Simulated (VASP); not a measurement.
```xyz
6
Lattice="4.4702 0.0000 0.0000 0.0000 4.4702 0.0000 0.0000 0.0000 2.9916" Properties=species:S:1:pos:R:3 pbc="T T T"
Mg     4.4702     0.0000     0.0000
Mg     2.2351     2.2351     1.4958
H      1.3603     1.3603     2.9916
H      3.5954     0.8748     1.4958
H      0.8748     3.5954     1.4958
H      3.1098     3.1098     0.0000
```

Calculation: PBEsol GGA, VASP's PBE PAW potentials (set 64) (plane waves; VASP). Settings: 480 eV cut-off, 8×8×10 Γ-centred mesh, Gaussian smearing of 0.050 eV, potentials Mg H.

Each row applies one change to this cell, which was relaxed at other settings and keeps the small stress of the first row; at a fixed cut-off the stress holds a Pulay part, so it need not integrate to ΔE exactly. Stress is in GPa, positive when the cell is compressed; gaps are those on the k-mesh, and 0.00 means metallic.

```csv
change,ΔE (meV/atom),σxx,σyy,σzz,"largest shear component, with its sign (GPa)",largest force (eV/Å),gap (eV)
none,0.0,0.04,0.04,0.51,0.00,0.001,3.56
uniaxial strain of +0.5 % along z with the ions relaxed,-0.1,-0.12,-0.12,-0.16,0.00,0.000,3.52
uniaxial strain of -0.5 % along z with the ions relaxed,0.3,0.19,0.19,1.22,0.00,0.005,3.60
uniaxial strain of +1.0 % along z with the ions relaxed,0.0,-0.28,-0.28,-0.81,0.00,0.000,3.48
uniaxial strain of -1.0 % along z with the ions relaxed,0.9,0.36,0.36,1.92,0.00,0.000,3.64
uniaxial strain of +1.5 % along z with the ions relaxed,0.3,-0.43,-0.43,-1.44,0.00,0.000,3.44
uniaxial strain of -1.5 % along z with the ions relaxed,1.6,0.52,0.52,2.67,0.00,0.000,3.67
uniaxial strain of +2.0 % along z with the ions relaxed,0.8,-0.58,-0.58,-2.05,0.00,0.000,3.41
uniaxial strain of -2.0 % along z with the ions relaxed,2.7,0.69,0.69,3.43,0.00,0.000,3.71
uniaxial strain of +2.5 % along z with the ions relaxed,1.4,-0.73,-0.73,-2.64,0.00,0.000,3.37
uniaxial strain of -2.5 % along z with the ions relaxed,3.9,0.85,0.85,4.22,0.00,0.000,3.75
uniaxial strain of +3.0 % along z with the ions relaxed,2.3,-0.88,-0.88,-3.20,0.00,0.000,3.33
uniaxial strain of -3.0 % along z with the ions relaxed,5.4,1.02,1.02,5.04,0.00,0.000,3.78
```

Failed runs are left out, and for metals the shear rows, which the mesh's noise covers.

The compound is MgH2 in the rutile structure.
